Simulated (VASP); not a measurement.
# Ga2PN (P4/mmm) in VASP: notebook

The runs below take Ga2PN through relaxation of cell and atoms, with PBE.

Everything below comes from runs of VASP 6.6.1. Logs are shortened: lines on timing, memory, paths and dates and some standing lists are left out, and cuts for length are marked.

## Step 1: The structure

Symmetry: P4/mmm, No. 123, tetragonal system. Conventional cell: a = 3.743 Å, b = 3.743 Å, c = 5.108 Å, α = 90.00°, β = 90.00°, γ = 90.00°. Ga (site symmetry 4/mmm) has 2 N at 2.55 Å and 4 P at 2.65 Å as nearest neighbours. Around Ga (site symmetry 4/mmm) lie 2 P at 2.55 Å and 4 N at 2.65 Å. P (site symmetry 4/mmm) is surrounded by 6 Ga at 2.55 to 2.65 Å. Around N (site symmetry 4/mmm) lie 6 Ga at 2.55 to 2.65 Å.

The cell was built by a generator and needn't be a form met in nature.

## Step 2: Relaxation of cell and atoms, PBE

File INCAR:

```
SYSTEM = Ga2PN
PREC = Normal
ENCUT = 520
EDIFF = 1E-4
ISMEAR = 0
SIGMA = 0.15
LREAL = .False.
LASPH = .True.
NELM = 60
ALGO = Fast
ISIF = 3
LWAVE = .False.
LCHARG = .False.
GGA = PE
IBRION = 2
NSW = 24
EDIFFG = -0.08
KPAR = 2
```

File KPOINTS:

```
regular mesh
0
Gamma
  4 4 3
  0 0 0
```

File POSCAR:

```
Ga2PN
1.0
    3.7431444100      0.0000000000      0.0000000000
    0.0000000000      3.7431444100      0.0000000000
    0.0000000000      0.0000000000      5.1084075600
Ga P N
2 1 1
Direct
    0.0000000000      0.0000000000      0.5000000000
    0.5000000000      0.5000000000      0.0000000000
    0.5000000000      0.5000000000      0.5000000000
    0.0000000000      0.0000000000      0.0000000000
```

Potentials or basis: VASP PAW PBE potentials, release 64 (Ga_d, P, N).

Command:

```console
> cat potpaw_PBE.64/Ga_d/POTCAR potpaw_PBE.64/P/POTCAR potpaw_PBE.64/N/POTCAR > POTCAR
> mpirun -np 2 vasp_std > vasp.out
```

OUTCAR:

```text
SYSTEM = Ga2PN
   PREC = Normal
   ENCUT = 520
   EDIFF = 1E-4
   ISMEAR = 0
   LREAL = .False.
   LASPH = .True.
   NELM = 60
   ISIF = 3
   GGA = PE
   IBRION = 2
   NSW = 24
   EDIFFG = -0.08

 ion  position               nearest neighbor table
   1  0.000  0.000  0.500-   3 2.65   3 2.65   3 2.65   3 2.65
   2  0.500  0.500  0.000-   3 2.55   3 2.55
   3  0.500  0.500  0.500-   2 2.55   2 2.55   1 2.65   1 2.65   1 2.65   1 2.65
   4  0.000  0.000  0.000-

  LATTYP: Found a simple tetragonal cell.
 ALAT       =     3.7431444100
 C/A-ratio  =     1.3647369699

  Lattice vectors:

 A1 = (   3.7431444100,   0.0000000000,   0.0000000000)
 A2 = (   0.0000000000,   3.7431444100,   0.0000000000)
 A3 = (   0.0000000000,   0.0000000000,   5.1084075600)

Analysis of symmetry for initial positions (statically):
=====================================================================
 Subroutine PRICEL returns:
 Original cell was already a primitive cell.

 Routine SETGRP: Setting up the symmetry group for a
 simple tetragonal supercell.

 Subroutine GETGRP returns: Found 16 space group operations
 (whereof 16 operations were pure point group operations)
 out of a pool of 16 trial point group operations.

The static configuration has the point symmetry D_4h.

Analysis of symmetry for dynamics (positions and initial velocities):
=====================================================================
 Subroutine PRICEL returns:
 Original cell was already a primitive cell.

 Routine SETGRP: Setting up the symmetry group for a
 simple tetragonal supercell.

 Subroutine GETGRP returns: Found 16 space group operations
 (whereof 16 operations were pure point group operations)
 out of a pool of 16 trial point group operations.

The dynamic configuration has the point symmetry D_4h.

 Subroutine INISYM returns: Found 16 space group operations
 (whereof 16 operations are pure point group operations),
 and found     1 'primitive' translations

----------------------------------------------------------------------------------------

                                     Primitive cell

  volume of cell :      71.5746

  direct lattice vectors                    reciprocal lattice vectors
     3.743144410  0.000000000  0.000000000     0.267155068  0.000000000  0.000000000
     0.000000000  3.743144410  0.000000000     0.000000000  0.267155068  0.000000000
     0.000000000  0.000000000  5.108407560     0.000000000  0.000000000  0.195755720

[... 66 lines left out ...]
   ISTART =      0    job   : 0-new  1-cont  2-samecut
   ICHARG =      2    charge: 1-file 2-atom 10-const
   ISPIN  =      1    spin polarized calculation?
   LNONCOLLINEAR =      F non collinear calculations
   LSORBIT =      F    spin-orbit coupling
   LASPH  =      T    aspherical Exc in radial PAW
   ENCUT  =  520.0 eV  38.22 Ry    6.18 a.u.   6.96  6.96  9.50*2*pi/ulx,y,z
   NELM   =     60;   NELMIN=  2; NELMDL= -5     # of ELM steps
   EDIFF  = 0.1E-03   stopping-criterion for ELM
   LREAL  =      F    real-space projection
   EDIFFG = -.8E-01   stopping-criterion for IOM
   NSW    =     24    number of steps for IOM
   IBRION =      2    ionic relax: 0-MD 1-quasi-New 2-CG
   NFREE  =      1    steps in history (QN), initial steepest desc. (CG)
   ISIF   =      3    stress and relaxation
   ISYM   =      2    0-nonsym 1-usesym 2-fastsym
   POTIM  = 0.5000    time-step for ionic-motion
   TEBEG  =    0.0;   TEEND  =   0.0 temperature during run
   PSTRESS=    0.0 pullay stress
   NELECT =      36.0000    total number of electrons
   NUPDOWN=      -1.0000    fix difference up-down
   EMIN   =  10.00;   EMAX   =-10.00  energy-range for DOS
   EFERMI =   0.00;   METHOD = LEGACY
   ISMEAR =     0;   SIGMA  =   0.15  broadening in eV -4-tet -1-fermi 0-gaus
   EFERMI_NEDOS =   21; number of points for ismear=-14 and -15
   IALGO  =     68    algorithm
   IMIX   =      4    mixing-type and parameters
     AMIX     =   0.40;   BMIX     =  1.00
     AMIX_MAG =   1.60;   BMIX_MAG =  1.00
  volume/ion in A,a.u.               =      17.89       120.75
  Fermi-wavevector in a.u.,A,eV,Ry     =   1.301935  2.460301 23.062361  1.695036
  Thomas-Fermi vector in A             =   2.433036
   LORBIT       =      0    0 simple, 1 ext, 2 COOP (PROOUT), +10 PAW based schemes
   GGA     = PE    functional components
   LHFCALC =     F    Hartree Fock is set to
   AEXX    =    0.0000 exact exchange contribution
   IVDW    =     0    specifies the selected vdW correction
   LEPSILON=     F    determine dielectric tensor
   LRPA    =     F    only Hartree local field effects (RPA)
 conjugate gradient relaxation of ions
 non-spin polarized calculation
 RMM-DIIS sequential band-by-band and
 Gauss-broadening in eV      SIGMA  =   0.15
  energy-cutoff  :      520.00
  volume of cell :       71.57
 maximum number of plane-waves:      1948
   NGX = 13   NGY = 13   NGZ = 19

--------------------------------------- Ionic step        1  -------------------------------------------

 number of electron      36.0000128 magnetization

 Free energy of the ion-electron system (eV)
  ---------------------------------------------------
  ext. energy  EPLUGINS =         0.00000000
  ---------------------------------------------------
  free energy    TOTEN  =       -16.90213218 eV

  energy without entropy =      -16.86682352  energy(sigma->0) =      -16.88447785

------------------------ aborting loop because EDIFF is reached ----------------------------------------

  FORCE on cell =-STRESS in cart. coord.  units (eV):
  Direction    XX          YY          ZZ          XY          YZ          ZX
  --------------------------------------------------------------------------------------
  -------------------------------------------------------------------------------------
  Total       -6.4056062     -6.4056062     -7.6210030      0.0000000      0.0000000     -0.0000000
  in kB     -143.3877708   -143.3877708   -170.5941017      0.0000000      0.0000000     -0.0000000
  external PRESSURE =    -152.4565477 kB  Pullay stress =       0.0000000 kB
[... 215 lines left out ...]
--------------------------------------- Ionic step        7  -------------------------------------------

 number of electron      36.0000019 magnetization

 Free energy of the ion-electron system (eV)
  ---------------------------------------------------
  ext. energy  EPLUGINS =         0.00000000
  ---------------------------------------------------
  free energy    TOTEN  =       -17.92367312 eV

  energy without entropy =      -17.90203014  energy(sigma->0) =      -17.91285163

 E-fermi :   6.7686     XC(G=0): -11.5755

 val. band max:        6.7065834647   @ k =   0.5000   0.0000   0.0000
 cond. band min:       6.7818309217   @ k =   0.2500   0.0000   0.0000
 fundamental gap:      0.0752474570
 Fermi energy:         6.7685619725

 k-point     1 :       0.0000    0.0000    0.0000
  band No.  band energies     occupation
      1      -8.5831      2.00000
      2      -8.3063      2.00000
      3      -8.2839      2.00000
      4      -8.1464      2.00000
      5      -8.1464      2.00000
      6      -8.0991      2.00000
[... 320 lines left out ...]
  FREE ENERGIE OF THE ION-ELECTRON SYSTEM (eV)
  ---------------------------------------------------
  free  energy   TOTEN  =       -17.9236731185 eV

  energy  without entropy=      -17.9020301399  energy(sigma->0) =      -17.91285163

 reached required accuracy - stopping structural energy minimisation
```

OSZICAR:

```text
N       E                     dE             d eps       ncg     rms          rms(c)
DAV:   1     0.233539778112E+03    0.23354E+03   -0.17936E+04   528   0.256E+03
DAV:   2     0.107075219058E+02   -0.22283E+03   -0.21835E+03   564   0.472E+02
DAV:   3    -0.175626938144E+02   -0.28270E+02   -0.27431E+02   630   0.129E+02
[... 53 lines left out ...]
DAV:   1    -0.179384412434E+02   -0.15035E-01   -0.33617E-01   610   0.586E+00    0.705E-01
RMM:   2    -0.179283730634E+02    0.10068E-01   -0.20432E-02   620   0.159E+00    0.399E-01
RMM:   3    -0.179243305899E+02    0.40425E-02   -0.68327E-03   631   0.695E-01    0.166E-01
RMM:   4    -0.179236767458E+02    0.65384E-03   -0.21708E-03   620   0.373E-01    0.470E-02
RMM:   5    -0.179236731185E+02    0.36273E-05   -0.34398E-04   375   0.186E-01
   7 F= -.17923673E+02 E0= -.17912852E+02  d E =-.129366E-01
```

CONTCAR:

```text
Ga2PN
   1.00000000000000
     3.4020465587016782    0.0000000000000000   -0.0000000000000000
     0.0000000000000000    3.4020465587016782    0.0000000000000000
     0.0000000000000000    0.0000000000000000    4.7469084043174821
  Ga              P               N
     2     1     1
Direct
     0.0000000000000000    0.0000000000000000    0.5000000000000000
     0.5000000000000000    0.5000000000000000    0.0000000000000000
     0.5000000000000000    0.5000000000000000    0.5000000000000000
     0.0000000000000000    0.0000000000000000    0.0000000000000000

  0.00000000E+00  0.00000000E+00  0.00000000E+00
  0.00000000E+00  0.00000000E+00  0.00000000E+00
  0.00000000E+00  0.00000000E+00  0.00000000E+00
  0.00000000E+00  0.00000000E+00  0.00000000E+00
```

Wall time 19 s (2 MPI ranks of Intel Xeon Platinum 8375C at 2.90GHz (Ice Lake), shared host); peak memory 0.15 GiB.

Results:

```
Free energy                            : -17.9237 eV
Relaxed volume                         : 13.74 Å³/atom
Relaxed cell                           : a = 3.402 Å, b = 3.402 Å, c = 4.747 Å, α = 90.00°, β = 90.00°, γ = 90.00°
Space group after relaxing (to 0.05 Å) : P4/mmm (No. 123)
Energy gained by relaxing              : 255.4 meV/atom
Ionic steps                            : 7
Pressure after relaxing                : 0.3 GPa
Band gap on the k mesh                 : none (metal or under the smearing width)
```

Stress tensor (GPa, compression positive):
```
0.19 0.00 0.00
0.00 0.19 0.00
0.00 0.00 0.56
```

The path:
| step | energy change (eV) | largest force (eV/Å) | pressure (GPa) | volume (Å³) |
| --- | --- | --- | --- | --- |
| 1 | 0.0000 | 0.0000 | -15.25 | 71.57 |
| 2 | -1.0081 | 0.0000 | 0.45 | 55.34 |
| 3 | -1.0086 | 0.0000 | -1.33 | 55.60 |
| 4 | -1.0168 | 0.0000 | 0.38 | 55.36 |
| 5 | -1.0199 | 0.0000 | 0.30 | 55.18 |
| 6 | -1.0213 | 0.0000 | 1.15 | 54.80 |
| 7 | -1.0215 | 0.0000 | 0.31 | 54.94 |

Final structure:
```
Ga P N
1.0
     3.40205    0.00000    0.00000
     0.00000    3.40205    0.00000
     0.00000    0.00000    4.74691
Ga P N
2 1 1
Direct
  0.00000 0.00000 0.50000
  0.50000 0.50000 0.00000
  0.50000 0.50000 0.50000
  0.00000 0.00000 0.00000
```

Caveat: the k mesh is coarse (spacing up to 0.42 Å⁻¹), so the values aren't converged; the volume moved by over 15 % at a fixed basis, so the end points are rough; the relaxation stopped at a loose force limit of 0.08 eV/Å, so its end isn't a converged minimum.

## Step 3: Relaxation of cell and atoms, PBE

This run uses another cell than the first one, of 15.55 Å³/atom, 0.869 times its volume.

INCAR is that of step 2.

File KPOINTS:

```
regular mesh
0
Gamma
  5 5 3
  0 0 0
```

File POSCAR:

```
Ga2PN
1.0
    3.5659031600      0.0000000000      0.0000000000
   -1.7829515800      3.0881627200      0.0000000000
    0.0000000000      0.0000000000      5.6476091900
Ga P N
2 1 1
Direct
    0.0000000000      0.0000000000      0.7734298700
    0.3333333300      0.6666666700      0.2690279500
    0.0000000000      0.0000000000      0.3976765900
    0.6666666700      0.3333333300      0.0028656000
```

Potentials or basis: VASP PAW PBE potentials, release 64 (Ga_d, P, N).

Command:

```console
> cat potpaw_PBE.64/Ga_d/POTCAR potpaw_PBE.64/P/POTCAR potpaw_PBE.64/N/POTCAR > POTCAR
> mpirun -np 2 vasp_std > vasp.out
```

Run time: 33 s. Hardware: 2 MPI ranks of Intel Xeon Platinum 8375C at 2.90GHz (Ice Lake), shared host; peak memory 0.14 GiB.

The run converged. Its results:

```
Free energy                            : -18.8448 eV
Relaxed volume                         : 15.61 Å³/atom
Relaxed cell                           : a = 3.445 Å, b = 3.445 Å, c = 6.077 Å, α = 90.00°, β = 90.00°, γ = 120.00°
Space group after relaxing (to 0.05 Å) : P3m1 (No. 156)
Energy gained by relaxing              : 463.2 meV/atom
Ionic steps                            : 15
Pressure after relaxing                : -0.1 GPa
Largest force after relaxing           : 0.079 eV/Å
Band gap on the k mesh                 : none (metal or under the smearing width)
```

Forces on the atoms (eV/Å):
```
Ga   0.000  0.000  0.004
Ga   0.000  0.000  0.047
P    0.000  0.000  0.029
N    0.000  0.000 -0.079
```

Stress tensor (GPa, compression positive):
```
 0.08  0.00  0.00
 0.00  0.08  0.00
 0.00  0.00 -0.52
```

Step by step:
```tsv
step	energy change (eV)	largest force (eV/Å)	pressure (GPa)	volume (Å³)
1	0.0000	5.4249	7.21	62.19
2	-1.1448	1.7749	-6.28	68.69
3	-1.1598	1.6268	-7.85	69.64
4	-1.5919	1.6001	-0.39	63.04
5	-1.6196	1.6448	3.78	60.94
6	-1.7702	0.9483	0.74	61.24
7	-1.7702	0.9309	0.82	61.24
8	-1.8356	0.3525	0.25	62.02
9	-1.8472	0.1485	-0.06	62.40
10	-1.8482	0.1589	-0.40	62.50
11	-1.8510	0.1169	1.28	62.14
12	-1.8510	0.1373	0.23	62.19
13	-1.8510	0.1148	0.51	62.17
14	-1.8510	0.1181	0.65	62.15
15	-1.8528	0.0794	-0.12	62.46
```

Final structure:
```
Ga P N
1.0
     3.44490    0.00000    0.00000
    -1.72245    2.98337    0.00000
     0.00000    0.00000    6.07695
Ga P N
2 1 1
Cartesian
  0.0000 0.0000 5.0677
  0.0000 1.9889 1.5164
  0.0000 0.0000 2.6254
  1.7224 0.9945 5.6365
```

Levels at points of the mesh, in eV from the Fermi level:
| k point | band 15 | band 16 | band 17 | band 18 | band 19 | band 20 | band 21 | band 22 |
| --- | --- | --- | --- | --- | --- | --- | --- | --- |
| (0.00, 0.00, 0.00) | -1.92 | -1.47 | -0.82 | 0.56 | 0.56 | 4.40 | 5.75 | 5.75 |

Caveat: the k mesh is coarse (spacing up to 0.41 Å⁻¹), so the values aren't converged; the relaxation stopped at a loose force limit of 0.08 eV/Å, so its end isn't a converged minimum.

## Step 4: Relaxation of cell and atoms, PBE

This run uses another cell than the first one, of 17.74 Å³/atom, 0.992 times its volume.

INCAR is that of step 3.

File KPOINTS:

```
regular mesh
0
Gamma
  4 4 3
  0 0 0
```

File POSCAR:

```
Ga2PN
1.0
    3.6901623700      0.0000000000      0.0000000000
    0.0000000000      3.6901623700      0.0000000000
    0.0000000000      0.0000000000      5.2117290500
Ga P N
2 1 1
Direct
    0.5000000000      0.0000000000      0.7621787800
    0.0000000000      0.5000000000      0.2378212200
    0.5000000000      0.5000000000      0.0000000000
    0.0000000000      0.0000000000      0.5000000000
```

Command:

```console
> cat potpaw_PBE.64/Ga_d/POTCAR potpaw_PBE.64/P/POTCAR potpaw_PBE.64/N/POTCAR > POTCAR
> mpirun -np 2 vasp_std > vasp.out
```

Wall time 24 s (2 MPI ranks of Intel Xeon Platinum 8375C at 2.90GHz (Ice Lake), shared host); peak memory 0.16 GiB.

It converged, with:

```yaml
Free_energy: -20.2925 eV
Relaxed_volume: 15.99 Å³/atom
Relaxed_cell: a = 3.591 Å, b = 3.591 Å, c = 4.961 Å, α = 90.00°, β = 90.00°, γ = 90.00°
Space_group_after_relaxing_to_0.05_Å: P-4m2 (No. 115)
Energy_gained_by_relaxing: 334.3 meV/atom
Ionic_steps: 10
Pressure_after_relaxing: -0.1 GPa
Largest_force_after_relaxing: 0.026 eV/Å
Band_gap_on_the_k_mesh: none (metal or under the smearing width)
```

Forces in eV/Å, atoms in the order of the input:
```
Ga   0.000  0.000  0.026
Ga   0.000  0.000 -0.026
P    0.000  0.000  0.000
N    0.000  0.000  0.000
```

Stress tensor (GPa, compression positive):
```
-0.40  0.00  0.00
 0.00 -0.40  0.00
 0.00  0.00  0.58
```

Step by step:
| step | energy change (eV) | largest force (eV/Å) | pressure (GPa) | volume (Å³) |
| --- | --- | --- | --- | --- |
| 1 | 0.0000 | 4.2028 | -3.15 | 70.97 |
| 2 | -1.1813 | 1.2038 | -3.62 | 67.43 |
| 3 | -1.3110 | 0.1399 | -2.38 | 65.90 |
| 4 | -1.3102 | 0.0407 | -3.18 | 66.00 |
| 5 | -1.3279 | 0.0111 | 2.71 | 62.67 |
| 6 | -1.3351 | 0.0412 | 0.76 | 63.81 |
| 7 | -1.3348 | 0.0337 | -0.56 | 64.06 |
| 8 | -1.3350 | 0.0030 | 0.40 | 63.90 |
| 9 | -1.3350 | 0.0136 | -0.28 | 63.94 |
| 10 | -1.3373 | 0.0265 | -0.08 | 63.96 |

Final structure:
```cif
data_structure
_symmetry_space_group_name_H-M 'P 1'
_symmetry_Int_Tables_number 1
_cell_length_a 3.5907
_cell_length_b 3.5907
_cell_length_c 4.9611
_cell_angle_alpha 90.000
_cell_angle_beta 90.000
_cell_angle_gamma 90.000
_cell_volume 63.96
loop_
_atom_site_label
_atom_site_type_symbol
_atom_site_fract_x
_atom_site_fract_y
_atom_site_fract_z
_atom_site_occupancy
Ga1 Ga 0.50000 0.00000 0.70641 1
Ga2 Ga 0.00000 0.50000 0.29359 1
P1 P 0.50000 0.50000 0.00000 1
N1 N 0.00000 0.00000 0.50000 1
```

Levels at points of the mesh, in eV from the Fermi level:
| k point | band 15 | band 16 | band 17 | band 18 | band 19 | band 20 | band 21 | band 22 |
| --- | --- | --- | --- | --- | --- | --- | --- | --- |
| (0.00, 0.00, 0.00) | -3.42 | -0.46 | -0.45 | -0.04 | -0.04 | 2.83 | 3.43 | 5.73 |
| (0.50, 0.00, 0.00) | -3.70 | -3.32 | -2.61 | -0.39 | 2.91 | 3.74 | 4.80 | 4.85 |
| (0.50, 0.50, 0.00) | -3.05 | -2.90 | -2.90 | -2.58 | 1.45 | 2.13 | 2.99 | 2.99 |

Caveat: the k mesh is coarse (spacing up to 0.43 Å⁻¹), so the values aren't converged; the relaxation stopped at a loose force limit of 0.08 eV/Å, so its end isn't a converged minimum.

## Step 5: Relaxation of cell and atoms, PBE

This run uses another cell than the first one, of 16.09 Å³/atom, 0.899 times its volume.

INCAR is that of step 4.

KPOINTS is that of step 4.

File POSCAR:

```
Ga2PN
1.0
    3.5700000000      0.0000000000      0.0000000000
    0.0000000000      3.5700000000      0.0000000000
    0.0000000000      0.0000000000      5.0500000000
Ga P N
2 1 1
Direct
    0.5000000000      0.0000000000      0.6900000000
    0.0000000000      0.5000000000      0.3100000000
    0.0000000000      0.0000000000      0.0000000000
    0.5000000000      0.5000000000      0.5000000000
```

Command:

```console
> cat potpaw_PBE.64/Ga_d/POTCAR potpaw_PBE.64/P/POTCAR potpaw_PBE.64/N/POTCAR > POTCAR
> mpirun -np 2 vasp_std > vasp.out
```

Wall time 12 s (2 MPI ranks of Intel Xeon Platinum 8375C at 2.90GHz (Ice Lake), shared host); peak memory 0.14 GiB.

It converged, with:

* Free energy: -20.2916 eV
* Energy gained by relaxing: 34.3 meV/atom
* Ionic steps: 5
* Pressure after relaxing: -0.6 GPa
* Largest force after relaxing: 0.027 eV/Å
* Band gap on the k mesh: none (metal or under the smearing width)

Forces on the atoms (eV/Å):
```
Ga   0.000  0.000  0.027
Ga   0.000  0.000 -0.027
P    0.000  0.000  0.000
N    0.000  0.000  0.000
```

Stress tensor (GPa, compression positive):
```
-0.68  0.00  0.00
 0.00 -0.68  0.00
 0.00  0.00 -0.29
```

Step by step:
| step | energy change (eV) | largest force (eV/Å) | pressure (GPa) | volume (Å³) |
| --- | --- | --- | --- | --- |
| 1 | 0.0000 | 1.5176 | -0.99 | 64.36 |
| 2 | -0.1341 | 0.1495 | 0.29 | 63.43 |
| 3 | -0.1350 | 0.0344 | 0.76 | 63.36 |
| 4 | -0.1349 | 0.1484 | 1.06 | 63.38 |
| 5 | -0.1374 | 0.0271 | -0.55 | 64.36 |

Final structure:
```cif
data_structure
_symmetry_space_group_name_H-M 'P 1'
_symmetry_Int_Tables_number 1
_cell_length_a 3.5887
_cell_length_b 3.5887
_cell_length_c 4.9978
_cell_angle_alpha 90.000
_cell_angle_beta 90.000
_cell_angle_gamma 90.000
_cell_volume 64.36
loop_
_atom_site_label
_atom_site_type_symbol
_atom_site_fract_x
_atom_site_fract_y
_atom_site_fract_z
_atom_site_occupancy
Ga1 Ga 0.50000 0.00000 0.70660 1
Ga2 Ga 0.00000 0.50000 0.29340 1
P1 P 0.00000 0.00000 0.00000 1
N1 N 0.50000 0.50000 0.50000 1
```

Levels at points of the mesh, in eV from the Fermi level:
| k point | band 14 | band 15 | band 16 | band 17 | band 18 | band 19 | band 20 | band 21 | band 22 |
| --- | --- | --- | --- | --- | --- | --- | --- | --- | --- |
| (0.00, 0.00, 0.00) | -3.40 | -3.40 | -0.51 | -0.49 | -0.05 | -0.05 | 2.86 | 3.40 | 5.69 |
| (0.50, 0.00, 0.00) | -5.53 | -3.74 | -3.36 | -2.61 | -0.37 | 2.88 | 3.73 | 4.78 | 4.78 |
| (0.50, 0.50, 0.00) | -6.87 | -3.08 | -2.93 | -2.93 | -2.61 | 1.40 | 2.10 | 2.92 | 2.92 |

Caveat: the k mesh is coarse (spacing up to 0.44 Å⁻¹), so the values aren't converged; the relaxation stopped at a loose force limit of 0.08 eV/Å, so its end isn't a converged minimum.
